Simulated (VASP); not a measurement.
Crystal: LiTlS2.

```xyz
4
Lattice="4.0645 0.0000 0.0000 -2.0322 3.5199 0.0000 0.0000 0.0000 6.7715" Properties=species:S:1:pos:R:3 pbc="T T T"
Li    0.0000    2.3466   -0.2018
Tl    2.0322    1.1733    3.6121
S     0.0000    2.3466    2.4118
S     2.0322    1.1733    6.0280
```

The cell was built by a generator and needn't be a form met in nature.

The cell isn't the ideal one: uniaxial_z strain +1.2%.

Base run:

- Program: VASP 6.6.1
- Functional: PBE
- Potentials or basis: VASP PAW PBE potentials, release 64 (Li_sv, Tl_d, S)
- Cutoff: 520 eV
- k mesh: 12 × 12 × 4
- Occupations: fermi-dirac, width 0.02 eV
- Spin: no spin polarisation

Its results: band gap on the k mesh 0.09 eV, direct; largest force 0.185 eV/Å.

Q: The run is repeated on the same cell with these changes: functional from PBE to r2SCAN; further incar settings from ALGO = Fast; EDIFF = 1e-07; NBANDS = 22 to ALGO = Normal; EDIFF = 1e-07; NBANDS = 22. What comes out?

A: Band gap on the k mesh 0.36 eV, direct; largest force 0.044 eV/Å.

Caveats: spin-orbit coupling is left out, which as a rule narrows the gap of such compounds by several tenths of an eV; the PAW data sets were made with another functional, which shifts forces and pressure a little (some runs).

A k mesh can miss the band edges.

Wall time of the runs with 4 atoms in the input: PBE single point, 2 min; r2SCAN single point, 5.7 min. They ran on one MPI rank of Intel Xeon 6975P-C (Granite Rapids). Launch command: `mpirun -np 1 vasp_std > vasp.out`. This isn't a like-for-like benchmark. The hosts were shared, so the times are rough.
